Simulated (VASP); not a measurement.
# MoS2: the band gap up a ladder of functionals, part 3 of 8

Wanted: bands and gap of MoS2 from one functional after another. The start is a cell from a database of measured crystal structures.

VASP 6.6.1, plane waves and PAW; the level of theory is named at each step.

Still holding for the runs below: Spin-orbit coupling is off here; it would split degenerate levels.

So far, least gap on mesh and path (eV): step 2 (bands, level LDA, k 5×5×2) 0.809; step 3 (bands, level PBEsol, k 5×5×2) 0.844; step 4 (bands, level PBE, k 5×5×2) 0.887.

The database entry behind the starting cell differs from later determinations by our own check (about 0.3 % long), so it need not match the best structure at ambient conditions.

## Step 5: Bands with r2SCAN, k 5×5×2

This step: r2SCAN; plane waves and PAW (Mo_sv, S) (VASP 6.6.1).

r2SCAN adds the kinetic-energy density, costs more than a GGA and is run with LASPH.

INCAR reads:

```
SYSTEM = MoS2
PREC = Accurate
ENCUT = 400
EDIFF = 1E-06
NELM = 100
ISMEAR = 0
SIGMA = 0.02
LREAL = .FALSE.
ALGO = Normal
METAGGA = R2SCAN
LASPH = .TRUE.
NBANDS = 42
LORBIT = 11
LWAVE = .FALSE.
LCHARG = .FALSE.
KPAR = 4
NCORE = 2
```

POSCAR reads:

```
MoS2
1.0
    3.1690000000      0.0000000000      0.0000000000
   -1.5845000000      2.7444345046      0.0000000000
    0.0000000000      0.0000000000     12.3240000000
Mo S
2 4
Direct
    0.3333333333      0.6666666667      0.2500000000
    0.6666666667      0.3333333333      0.7500000000
    0.3333333333      0.6666666667      0.6230000000
    0.6666666667      0.3333333333      0.1230000000
    0.3333333333      0.6666666667      0.8770000000
    0.6666666667      0.3333333333      0.3770000000
```

KPOINTS reads:

```
Automatic mesh
0
Gamma
5 5 2
0 0 0
```

KPOINTS_OPT reads:

```
Line mode
16
Line-mode
Reciprocal
  0.00000000   0.00000000   0.00000000 GAMMA
  0.50000000   0.00000000   0.00000000 M

  0.50000000   0.00000000   0.00000000 M
  0.33333333   0.33333333   0.00000000 K

  0.33333333   0.33333333   0.00000000 K
  0.00000000   0.00000000   0.00000000 GAMMA

  0.00000000   0.00000000   0.00000000 GAMMA
  0.00000000   0.00000000   0.50000000 A

  0.00000000   0.00000000   0.50000000 A
  0.50000000   0.00000000   0.50000000 L

  0.50000000   0.00000000   0.50000000 L
  0.33333333   0.33333333   0.50000000 H

  0.33333333   0.33333333   0.50000000 H
  0.00000000   0.00000000   0.50000000 A

  0.50000000   0.00000000   0.50000000 L
  0.50000000   0.00000000   0.00000000 M

  0.33333333   0.33333333   0.00000000 K
  0.33333333   0.33333333   0.50000000 H
```

Potentials, in the order of the species: Mo_sv and S (PBE family, release 64).

Launch:

```
$ mpirun -np 8 vasp_std
```

Numbers of over 12 decimals in the logs are rounded to 6 here.

The log of the run:

```text
[banner, memory and clock lines left out]
running    8 mpi-ranks, on    1 nodes
[...]
[... a notice as in an earlier step ...]

 LDA part: xc-table for (None), standard interpolation
 POSCAR, INCAR and KPOINTS ok, starting setup
[...]
entering main loop
       N       E                     dE             d eps       ncg     rms          rms(c)
DAV:   1     0.317154965925E+03    0.31715E+03   -0.25404E+04   920   0.980E+02
DAV:   2    -0.925480174084E+02   -0.40970E+03   -0.39378E+03  1028   0.300E+02
DAV:   3    -0.109144305155E+03   -0.16596E+02   -0.16377E+02  1022   0.574E+01
DAV:   4    -0.109362262243E+03   -0.21796E+00   -0.21766E+00  1048   0.699E+00
[...]
DAV:  12    -0.900400737145E+02    0.23644E-04   -0.13864E-04  1006   0.541E-02    0.134E-01
DAV:  13    -0.900400956125E+02   -0.21898E-04   -0.17562E-04   888   0.777E-02    0.221E-02
DAV:  14    -0.900400958497E+02   -0.23721E-06   -0.65816E-06   970   0.143E-02
   1 F= -.90040096E+02 E0= -.90040096E+02  d E =-.100257E-67
 Start KPOINTS_OPT (optional k-point list driver)
k-point batch [1-10\144]
       N       E                     dE             ncg
DAV:   1    -0.720131025178E+03   -0.44931E+04      928
DAV:   2    -0.502183510833E+04   -0.43017E+04     1028
DAV:   3    -0.519150228565E+04   -0.16967E+03     1000
DAV:   4    -0.519396747159E+04   -0.24652E+01     1032
DAV:   5    -0.519401370907E+04   -0.46237E-01     1000
DAV:   6    -0.519401493646E+04   -0.12274E-02     1088
DAV:   7    -0.519401496999E+04   -0.33527E-04     1000
DAV:   8    -0.519401497103E+04   -0.10421E-05      800
DAV:   9    -0.519401497111E+04   -0.81868E-07      680
[...]
k-point batch [141-144\144]
       N       E                     dE             ncg
DAV:   1     0.112920718845E+05   -0.81628E+04      368
DAV:   2     0.967979381503E+04   -0.16123E+04      384
DAV:   3     0.961612541757E+04   -0.63668E+02      422
DAV:   4     0.961535051026E+04   -0.77491E+00      384
DAV:   5     0.961533837914E+04   -0.12131E-01      384
DAV:   6     0.961533809808E+04   -0.28106E-03      400
DAV:   7     0.961533809148E+04   -0.66032E-05      392
DAV:   8     0.961533809132E+04   -0.16456E-06      272
```

Elapsed: 53 s, on 8 MPI ranks of Intel Xeon 6975P-C (Granite Rapids), shared host; peak memory 1.7 GiB; 6.9 min of CPU time.

OUTCAR, selected parts (step 5):

```text
  Total        0.6541973      0.6541973     -0.1653116      0.0000000      0.0000000     -0.0000000
  in kB        9.7789567      9.7789567     -2.4710813      0.0000000      0.0000000     -0.0000000
  external PRESSURE =       5.6956107 kB  Pullay stress =       0.0000000 kB

 POSITION                                       TOTAL-FORCE (eV/Angst)
 -----------------------------------------------------------------------------------
     -0.00000      1.82962      3.08100         0.000000     -0.000000     -0.000000
      1.58450      0.91481      9.24300        -0.000000      0.000000     -0.000000
     -0.00000      1.82962      7.67785        -0.000000     -0.000000      0.231847
      1.58450      0.91481      1.51585        -0.000000     -0.000000      0.231847
     -0.00000      1.82962     10.80815         0.000000      0.000000     -0.231847
      1.58450      0.91481      4.64615        -0.000000      0.000000     -0.231847
 -----------------------------------------------------------------------------------
    total drift:                               -0.000000      0.000000     -0.000000

  FREE ENERGIE OF THE ION-ELECTRON SYSTEM (eV)
  ---------------------------------------------------
  free  energy   TOTEN  =       -90.0400958497 eV

  energy  without entropy=      -90.0400958497  energy(sigma->0) =      -90.04009585

[... 2 parts as in an earlier step ...]

[... 1 further part left out ...]
[key lines of the parts left out:]
E-fermi :   7.6256
```

Electronic bands along the path, in eV, zero at the valence-band top; v1 is the highest filled band, c1 the lowest empty one:

```
          point     v4     v3     v2     v1    c1    c2    c3    c4
              Γ  -2.26  -1.30  -1.17   0.00  2.25  2.25  2.28  2.28
0.47 of the way  -2.36  -1.63  -1.44  -1.32  1.35  1.75  1.97  2.16
              M  -1.87  -1.66  -1.45  -1.32  1.72  1.76  2.12  2.38
0.47 of the way  -2.92  -2.50  -1.16  -0.98  1.57  1.69  2.40  2.59
              K  -2.87  -2.87  -0.80  -0.64  1.13  1.13  1.99  3.02
0.47 of the way  -1.95  -1.83  -1.56  -1.53  0.99  1.77  1.87  2.04
              Γ  -2.26  -1.30  -1.17   0.00  2.25  2.25  2.28  2.28
0.53 of the way  -2.27  -1.99  -0.64  -0.08  2.25  2.25  2.26  2.26
              A  -2.29  -2.29  -0.29  -0.29  2.25  2.25  2.25  2.25
0.53 of the way  -2.24  -2.24  -1.51  -1.51  1.70  1.70  1.76  1.76
              L  -1.76  -1.76  -1.38  -1.38  1.74  1.74  2.26  2.26
0.47 of the way  -2.75  -2.75  -1.06  -1.06  1.64  1.64  2.46  2.46
              H  -3.06  -3.06  -0.73  -0.73  1.13  1.13  2.47  2.47
0.53 of the way  -1.83  -1.83  -1.47  -1.47  1.37  1.37  1.93  1.93
              A  -2.29  -2.29  -0.29  -0.29  2.25  2.25  2.25  2.25
      jump to L  -1.76  -1.76  -1.38  -1.38  1.74  1.74  2.26  2.26
0.47 of the way  -1.83  -1.70  -1.42  -1.34  1.72  1.75  2.17  2.35
              M  -1.87  -1.66  -1.45  -1.32  1.72  1.76  2.12  2.38
      jump to K  -2.87  -2.87  -0.80  -0.64  1.13  1.13  1.99  3.02
0.47 of the way  -2.94  -2.94  -0.78  -0.66  1.13  1.13  2.11  2.88
              H  -3.06  -3.06  -0.73  -0.73  1.13  1.13  2.47  2.47
```

Of the projections kept (Mo, S), the largest for each band there; the rest of the weight can lie on other orbitals:

```
point       v4       v3       v2       v1       c1       c2       c3       c4
    Γ  Mo 0.61   S 0.95  Mo 0.86  Mo 0.71  Mo 0.52  Mo 0.52  Mo 0.50  Mo 0.50
    M   S 0.84   S 0.82  Mo 0.66  Mo 0.74  Mo 0.97  Mo 0.96  Mo 0.92  Mo 0.90
    K   S 0.67   S 0.67  Mo 0.86  Mo 0.83  Mo 0.92  Mo 0.92  Mo 0.81  Mo 0.81
    Γ  Mo 0.61   S 0.95  Mo 0.86  Mo 0.71  Mo 0.52  Mo 0.52  Mo 0.50  Mo 0.50
    A  Mo 0.61  Mo 0.61  Mo 0.66  Mo 0.66  Mo 0.51  Mo 0.51  Mo 0.51  Mo 0.51
    L   S 0.83   S 0.83  Mo 0.70  Mo 0.70  Mo 0.96  Mo 0.96  Mo 0.91  Mo 0.91
```

The gap is 0.99 eV, indirect, from Γ to a point between the labelled ones. Against LDA that is +0.18 eV; this run took 3.1 times the core time.

## Step 6: Bands with TB-mBJ, k 5×5×2

This step: TB-mBJ; plane waves and PAW (Mo_sv, S) (VASP 6.6.1).

TB-mBJ is a local potential fitted to gaps: it costs far less than a hybrid but gives no energy.

Changes to INCAR since step 5:

```diff
@@ -4,3 +4,3 @@
 EDIFF = 1E-06
-NELM = 100
+NELM = 150
 ISMEAR = 0
@@ -9,3 +9,3 @@
 ALGO = Normal
-METAGGA = R2SCAN
+METAGGA = MBJ
 LASPH = .TRUE.
```

POSCAR is that of step 5.

KPOINTS is that of step 5.

KPOINTS_OPT is that of step 5.

Launch:

```
$ mpirun -np 8 vasp_std
```

The log of the run:

```text
[... set-up lines as in an earlier step ...]
 entering main loop
       N       E                     dE             d eps       ncg     rms          rms(c)
DAV:   1     0.901211696492E+03    0.90121E+03   -0.25058E+04   920   0.957E+02
DAV:   2     0.507890643114E+03   -0.39332E+03   -0.37740E+03  1010   0.291E+02
DAV:   3     0.492186114199E+03   -0.15705E+02   -0.15482E+02  1006   0.543E+01
DAV:   4     0.491994174891E+03   -0.19194E+00   -0.19163E+00  1000   0.633E+00
[...]
DAV:  60     0.499453819241E+03   -0.12311E-03   -0.34950E-07   490   0.278E-03    0.584E-03
DAV:  61     0.499453896447E+03    0.77207E-04   -0.53890E-08   420   0.110E-03    0.523E-03
DAV:  62     0.499453897309E+03    0.86200E-06   -0.79506E-08   420   0.165E-03
   1 F= 0.49945390E+03 E0= 0.49945390E+03  d E =-.426045E-20
 Start KPOINTS_OPT (optional k-point list driver)
k-point batch [1-10\144]
       N       E                     dE             ncg
DAV:   1    -0.546203270138E+03   -0.43192E+04      928
DAV:   2    -0.471328932165E+04   -0.41671E+04     1044
DAV:   3    -0.486922276467E+04   -0.15593E+03     1014
DAV:   4    -0.487110664421E+04   -0.18839E+01     1032
DAV:   5    -0.487113390024E+04   -0.27256E-01     1000
DAV:   6    -0.487113453440E+04   -0.63417E-03     1056
DAV:   7    -0.487113455055E+04   -0.16143E-04     1016
DAV:   8    -0.487113455098E+04   -0.42920E-06      728
[...]
k-point batch [141-144\144]
       N       E                     dE             ncg
DAV:   1     0.113699728800E+05   -0.80849E+04      368
DAV:   2     0.980680625905E+04   -0.15632E+04      384
DAV:   3     0.974812009404E+04   -0.58686E+02      422
DAV:   4     0.974751000061E+04   -0.61009E+00      384
DAV:   5     0.974750223043E+04   -0.77702E-02      392
DAV:   6     0.974750206965E+04   -0.16078E-03      384
DAV:   7     0.974750206614E+04   -0.35106E-05      416
DAV:   8     0.974750206606E+04   -0.76428E-07      264
```

The job ended after 38 s (8 MPI ranks; peak memory 1.9 GiB).

OUTCAR, selected parts (step 6):

```text
  Total      -65.4104244    -65.4104244    -73.3768165      0.0000000      0.0000000      0.0000000
  in kB     -977.7565860   -977.7565860  -1096.8384052      0.0000000      0.0000000      0.0000000
  external PRESSURE =   -1017.4505257 kB  Pullay stress =       0.0000000 kB

 POSITION                                       TOTAL-FORCE (eV/Angst)
 -----------------------------------------------------------------------------------
     -0.00000      1.82962      3.08100        -0.000000      0.000000      0.000000
      1.58450      0.91481      9.24300         0.000000      0.000000      0.000000
     -0.00000      1.82962      7.67785         0.000000      0.000000      1.071041
      1.58450      0.91481      1.51585        -0.000000     -0.000000      1.071041
     -0.00000      1.82962     10.80815         0.000000      0.000000     -1.071041
      1.58450      0.91481      4.64615        -0.000000     -0.000000     -1.071041
 -----------------------------------------------------------------------------------
    total drift:                               -0.000000      0.000000     -0.000000

  FREE ENERGIE OF THE ION-ELECTRON SYSTEM (eV)
  ---------------------------------------------------
  free  energy   TOTEN  =       499.4538973091 eV

  energy  without entropy=      499.4538973091  energy(sigma->0) =      499.45389731

[... 2 parts as in an earlier step ...]

[... 1 further part left out ...]
[key lines of the parts left out:]
E-fermi :   7.5085
```

This functional is a potential without an energy, so its energies, forces and stress mean nothing and are not read.

Electronic bands along the path, in eV, zero at the valence-band top; v1 is the highest filled band, c1 the lowest empty one:

```
          point     v4     v3     v2     v1    c1    c2    c3    c4
              Γ  -2.19  -1.31  -1.01   0.00  2.29  2.29  2.32  2.32
0.47 of the way  -2.26  -1.58  -1.28  -1.18  1.45  1.76  1.95  2.14
              M  -1.79  -1.61  -1.22  -1.14  1.69  1.74  2.13  2.34
0.47 of the way  -2.74  -2.40  -0.98  -0.85  1.56  1.66  2.38  2.52
              K  -2.75  -2.75  -0.64  -0.52  1.15  1.15  2.29  2.90
0.47 of the way  -1.88  -1.77  -1.42  -1.38  1.13  1.78  1.87  2.17
              Γ  -2.19  -1.31  -1.01   0.00  2.29  2.29  2.32  2.32
0.53 of the way  -2.20  -1.87  -0.59  -0.07  2.29  2.29  2.31  2.31
              A  -2.21  -2.21  -0.27  -0.27  2.29  2.29  2.29  2.29
0.53 of the way  -2.13  -2.13  -1.35  -1.35  1.75  1.75  1.76  1.76
              L  -1.70  -1.70  -1.17  -1.17  1.71  1.71  2.24  2.24
0.47 of the way  -2.61  -2.61  -0.91  -0.91  1.61  1.61  2.43  2.43
              H  -2.93  -2.93  -0.59  -0.59  1.15  1.15  2.69  2.69
0.53 of the way  -1.76  -1.76  -1.33  -1.33  1.47  1.47  1.93  1.93
              A  -2.21  -2.21  -0.27  -0.27  2.29  2.29  2.29  2.29
      jump to L  -1.70  -1.70  -1.17  -1.17  1.71  1.71  2.24  2.24
0.47 of the way  -1.76  -1.64  -1.20  -1.15  1.70  1.73  2.17  2.31
              M  -1.79  -1.61  -1.22  -1.14  1.69  1.74  2.13  2.34
      jump to K  -2.75  -2.75  -0.64  -0.52  1.15  1.15  2.29  2.90
0.47 of the way  -2.82  -2.82  -0.63  -0.54  1.15  1.15  2.39  2.92
              H  -2.93  -2.93  -0.59  -0.59  1.15  1.15  2.69  2.69
```

Of the projections kept (Mo, S), the largest for each band there; the rest of the weight can lie on other orbitals:

```
point       v4       v3       v2       v1       c1       c2       c3       c4
    Γ  Mo 0.59   S 0.95  Mo 0.85  Mo 0.71  Mo 0.53  Mo 0.53  Mo 0.51  Mo 0.51
    M   S 0.84   S 0.82  Mo 0.67  Mo 0.74  Mo 0.96  Mo 0.95  Mo 0.92  Mo 0.90
    K   S 0.69   S 0.69  Mo 0.87  Mo 0.85  Mo 0.92  Mo 0.92  Mo 0.79  Mo 0.80
    Γ  Mo 0.59   S 0.95  Mo 0.85  Mo 0.71  Mo 0.53  Mo 0.53  Mo 0.51  Mo 0.51
    A  Mo 0.59  Mo 0.59  Mo 0.67  Mo 0.67  Mo 0.52  Mo 0.52  Mo 0.52  Mo 0.52
    L   S 0.83   S 0.83  Mo 0.71  Mo 0.71  Mo 0.96  Mo 0.96  Mo 0.91  Mo 0.91
```

The gap is 1.13 eV, indirect, from Γ to a point between the labelled ones. Against LDA that is +0.32 eV; this run took 2.2 times the core time.

## Step 7: Bands with BLYP, k 5×5×2

This step: BLYP; plane waves and PAW (Mo_sv, S) (VASP 6.6.1).

BLYP comes from molecular chemistry and underbinds dense solids.

INCAR reads:

```
SYSTEM = MoS2
PREC = Accurate
ENCUT = 400
EDIFF = 1E-06
NELM = 100
ISMEAR = 0
SIGMA = 0.02
LREAL = .FALSE.
ALGO = Normal
GGA = B5
ALDAX = 1
AGGAX = 1
AGGAC = 1
ALDAC = 0
NBANDS = 42
LASPH = .TRUE.
LORBIT = 11
LWAVE = .FALSE.
LCHARG = .FALSE.
KPAR = 4
NCORE = 2
```

POSCAR is that of step 6.

KPOINTS is that of step 6.

KPOINTS_OPT is that of step 6.

Launch:

```
$ mpirun -np 8 vasp_std
```

The log of the run:

```text
[banner, memory and clock lines left out]
running    8 mpi-ranks, on    1 nodes
[...]
[... a notice as in an earlier step ...]

 LDA part: xc-table for (Slater(with rela. corr.)+VWN5), standard interpolation
 POSCAR, INCAR and KPOINTS ok, starting setup
[...]
entering main loop
       N       E                     dE             d eps       ncg     rms          rms(c)
DAV:   1     0.376803580865E+03    0.37680E+03   -0.24966E+04   920   0.957E+02
DAV:   2    -0.246585250120E+02   -0.40146E+03   -0.38549E+03  1018   0.292E+02
DAV:   3    -0.413487465220E+02   -0.16690E+02   -0.16454E+02  1024   0.567E+01
DAV:   4    -0.415846645588E+02   -0.23592E+00   -0.23558E+00  1056   0.713E+00
[...]
DAV:  13    -0.383544100960E+02    0.60831E-05   -0.12473E-04   962   0.498E-02    0.117E-02
DAV:  14    -0.383544089649E+02    0.11312E-05   -0.11256E-05   910   0.164E-02    0.146E-02
DAV:  15    -0.383544087236E+02    0.24127E-06   -0.42107E-07   556   0.354E-03
   1 F= -.38354409E+02 E0= -.38354409E+02  d E =-.386243E-12
 Start KPOINTS_OPT (optional k-point list driver)
k-point batch [1-10\144]
       N       E                     dE             ncg
DAV:   1    -0.265097318963E+03   -0.40381E+04      928
DAV:   2    -0.440753588684E+04   -0.41424E+04     1028
DAV:   3    -0.457355848876E+04   -0.16602E+03     1000
DAV:   4    -0.457608578647E+04   -0.25273E+01     1056
DAV:   5    -0.457613331470E+04   -0.47528E-01     1008
DAV:   6    -0.457613463108E+04   -0.13164E-02     1104
DAV:   7    -0.457613466998E+04   -0.38902E-04     1008
DAV:   8    -0.457613467131E+04   -0.13304E-05      808
DAV:   9    -0.457613467139E+04   -0.79672E-07      680
[...]
k-point batch [141-144\144]
       N       E                     dE             ncg
DAV:   1     0.114862555858E+05   -0.79686E+04      368
DAV:   2     0.992997985718E+04   -0.15563E+04      384
DAV:   3     0.986745338783E+04   -0.62526E+02      422
DAV:   4     0.986666196821E+04   -0.79142E+00      384
DAV:   5     0.986664879279E+04   -0.13175E-01      400
DAV:   6     0.986664847166E+04   -0.32114E-03      400
DAV:   7     0.986664846417E+04   -0.74822E-05      400
DAV:   8     0.986664846399E+04   -0.18908E-06      272
```

Run time: 23 s. Hardware: 8 MPI ranks; peak memory 1.7 GiB.

Parts of OUTCAR (step 7):

```text
  Total        6.5868899      6.5868899      5.3288285      0.0000000      0.0000000      0.0000000
  in kB       98.4609877     98.4609877     79.6554552      0.0000000      0.0000000      0.0000000
  external PRESSURE =      92.1924769 kB  Pullay stress =       0.0000000 kB

 POSITION                                       TOTAL-FORCE (eV/Angst)
 -----------------------------------------------------------------------------------
     -0.00000      1.82962      3.08100        -0.000000      0.000000      0.000000
      1.58450      0.91481      9.24300         0.000000     -0.000000      0.000000
     -0.00000      1.82962      7.67785        -0.000000      0.000000     -0.343584
      1.58450      0.91481      1.51585         0.000000     -0.000000     -0.343584
     -0.00000      1.82962     10.80815        -0.000000      0.000000      0.343584
      1.58450      0.91481      4.64615         0.000000     -0.000000      0.343584
 -----------------------------------------------------------------------------------
    total drift:                               -0.000000      0.000000     -0.000000

  FREE ENERGIE OF THE ION-ELECTRON SYSTEM (eV)
  ---------------------------------------------------
  free  energy   TOTEN  =       -38.3544087236 eV

  energy  without entropy=      -38.3544087236  energy(sigma->0) =      -38.35440872

[... 2 parts as in an earlier step ...]

[... 1 further part left out ...]
[key lines of the parts left out:]
E-fermi :   7.9804
```

At this level the cell is under a pressure of 9.2 GPa, so at these settings it is away from equilibrium.

Electronic bands along the path, in eV, zero at the valence-band top; v1 is the highest filled band, c1 the lowest empty one:

```
          point     v4     v3     v2     v1    c1    c2    c3    c4
              Γ  -2.12  -1.18  -1.12   0.00  2.11  2.11  2.14  2.14
0.47 of the way  -2.20  -1.49  -1.36  -1.25  1.24  1.62  1.83  2.03
              M  -1.71  -1.51  -1.29  -1.19  1.57  1.61  1.98  2.23
0.47 of the way  -2.69  -2.32  -1.07  -0.90  1.45  1.57  2.23  2.41
              K  -2.68  -2.68  -0.76  -0.61  1.05  1.05  1.89  2.80
0.47 of the way  -1.79  -1.69  -1.48  -1.45  0.90  1.64  1.74  1.88
              Γ  -2.12  -1.18  -1.12   0.00  2.11  2.11  2.14  2.14
0.53 of the way  -2.13  -1.85  -0.59  -0.07  2.11  2.11  2.12  2.12
              A  -2.15  -2.15  -0.26  -0.26  2.11  2.11  2.11  2.11
0.53 of the way  -2.08  -2.08  -1.42  -1.42  1.57  1.57  1.64  1.64
              L  -1.61  -1.61  -1.24  -1.24  1.59  1.59  2.11  2.11
0.47 of the way  -2.56  -2.56  -0.98  -0.98  1.52  1.52  2.29  2.29
              H  -2.87  -2.87  -0.69  -0.69  1.06  1.06  2.34  2.34
0.53 of the way  -1.68  -1.68  -1.40  -1.40  1.26  1.26  1.79  1.79
              A  -2.15  -2.15  -0.26  -0.26  2.11  2.11  2.11  2.11
      jump to L  -1.61  -1.61  -1.24  -1.24  1.59  1.59  2.11  2.11
0.47 of the way  -1.68  -1.54  -1.27  -1.21  1.57  1.60  2.03  2.19
              M  -1.71  -1.51  -1.29  -1.19  1.57  1.61  1.98  2.23
      jump to K  -2.68  -2.68  -0.76  -0.61  1.05  1.05  1.89  2.80
0.47 of the way  -2.75  -2.75  -0.74  -0.63  1.05  1.05  2.00  2.73
              H  -2.87  -2.87  -0.69  -0.69  1.06  1.06  2.34  2.34
```

Of the projections kept (Mo, S), the largest for each band there; the rest of the weight can lie on other orbitals:

```
point       v4       v3       v2       v1       c1       c2       c3       c4
    Γ  Mo 0.62   S 0.95  Mo 0.86  Mo 0.71  Mo 0.51  Mo 0.51   S 0.51   S 0.51
    M   S 0.84   S 0.82  Mo 0.65  Mo 0.73  Mo 0.96  Mo 0.95  Mo 0.92  Mo 0.90
    K   S 0.67   S 0.67  Mo 0.86  Mo 0.83  Mo 0.92  Mo 0.92  Mo 0.81  Mo 0.80
    Γ  Mo 0.62   S 0.95  Mo 0.86  Mo 0.71  Mo 0.51  Mo 0.51   S 0.51   S 0.51
    A  Mo 0.61  Mo 0.61  Mo 0.65  Mo 0.65  Mo 0.50  Mo 0.50  Mo 0.50  Mo 0.50
    L   S 0.83   S 0.83  Mo 0.69  Mo 0.69  Mo 0.96  Mo 0.96  Mo 0.91  Mo 0.91
```

The gap is 0.90 eV, indirect, from Γ to a point between the labelled ones. Against LDA that is +0.09 eV; this run took 1.4 times the core time.

(Part 3 of 8 ends here.)

[Lines on the potential files, build, host, timing and source positions are cut from VASP's logs without a mark.]

[Logs are printed without paths, hosts, clocks, repeated set-up lines and the standing remarks that a program may print on its own settings, such as how far it seeks lower states.]

[Hosts, paths, dates, database ids (printed as entryN), source tags and the programs' standing remarks are cut or masked in the printed files.]

[A measured line is paired with the nearest computed mode of its activity, which favours agreement.]

[In band tables of VASP the shares of atoms and orbitals are scaled to a sum of 1 inside the atoms' spheres.]
